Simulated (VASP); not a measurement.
Write the native input for VASP 6.6.1 that does the following.

| Quantity | Value |
| --- | --- |
| Task | single point |
| Functional | PBE |
| Dispersion | D3(BJ) |
| Potentials or basis | VASP PAW PBE potentials, release 64 (Ti_sv, Te, Hf_pv, S) |
| Cutoff | 520 eV |
| k mesh | 9 × 9 × 1 |
| Occupations | gaussian, width 0.05 eV |
| Spin | no spin polarisation |
| Dipole correction | yes |
| Further INCAR settings | ALGO = Fast; EDIFF = 1e-06; NBANDS = 32 |

The structure of HfTiTe2S2 lies in POSCAR:

```
HfTiTe2S2
1.0
    3.6527202394      0.0000000000      0.0000000000
   -1.8263601197      3.1633485202      0.0000000000
    0.0000000000      0.0000000000     23.9947258094
Ti Te Hf S
1 2 1 2
Direct
    0.0000000000      0.0000000000      0.2622203782
    0.3333333333      0.6666666667      0.3368995427
    0.3333333333      0.6666666667      0.1875412137
   -0.1666666667      0.6666666667      0.5492569111
    0.1666666667      1.3333333333      0.6099142756
    0.5000000000      1.0000000000      0.4885995467
```

The cell was built by a generator and needn't be a form met in nature.

The cell isn't the ideal one: upper layer slid by (1/6, 2/6) of the cell.

The input as run:

INCAR

```
  PREC = Accurate
  ENCUT = 520
  EDIFF = 1E-6
  ISMEAR = 0
  SIGMA = 0.05
  LREAL = False
  LASPH = True
  NELM = 100
  ALGO = Fast
  ISIF = 2
  LWAVE = False
  LCHARG = False
  LDIPOL = True
  IDIPOL = 3
  DIPOL = 0.5 0.5 0.406
  GGA = PE
  IVDW = 12
  NBANDS = 32
```

KPOINTS

```
regular mesh
0
Gamma
  9 9 1
```

Potentials or basis: VASP PAW PBE potentials, release 64 (Ti_sv, Te, Hf_pv, S).

Launch:

```console
$ cat potpaw_PBE.64/Ti_sv/POTCAR potpaw_PBE.64/Te/POTCAR potpaw_PBE.64/Hf_pv/POTCAR potpaw_PBE.64/S/POTCAR > POTCAR
$ mpirun -np 1 vasp_std > vasp.out
```

It gave:

```
Largest force              : 0.264 eV/Å
Band gap on the k mesh     : none (metal or under the smearing width)
Dispersion energy per atom : -0.334 eV
```

It took 20 min on 1 thread of Intel(R) Xeon(R) Platinum 8488C (Sapphire Rapids), with other jobs on the host, peak memory 0.52 GiB.
